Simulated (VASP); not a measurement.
These are PBEsol GGA, VASP's PBE PAW potentials (set 64) (plane waves; VASP) values and carry that method's errors. For the alloy's cell: Settings: 400 eV cut-off, 10×10×3 Γ-centred mesh, tetrahedra with Blöchl corrections, potentials Ga_d Sb As.

```tsv
end member	E (eV/atom)	V (Å³/atom)	gap (eV)
GaAs (zinc blende)	-4.5444	22.63	0.44
GaSb (zinc blende)	-4.0769	28.50	0.02
```

An ordered cell with a fraction 0.25 of the second end member relaxes to

```
Ga4As3Sb
1.0
    0.00000     2.88693     2.88693
    2.88693     0.00000     2.88693
   11.55745    11.55745    -0.00973
Ga Sb As
4 1 3
Cartesian
 11.46475  11.46475   0.08297
  5.86215   5.86215   5.68557
  8.69437   8.69437   5.74028
  8.64110   8.64110   0.01969
  1.45144   1.45144   1.43548
  4.38931   4.38931   1.38455
  7.22221   7.22221   1.43858
 10.05461  10.05461   1.49310
```

Unless said otherwise, spin-orbit coupling is left out, though it shifts the bands of the heavy elements here.

Q: Estimate the mixing energy, the deviation from a linear volume and the gap.

A: Its energy is -4.4017 eV/atom, so the mixing energy is 26 meV/atom. The volume of 24.09 Å³/atom lies -0.0 % from the linear mean. The cell is without a gap at this level.
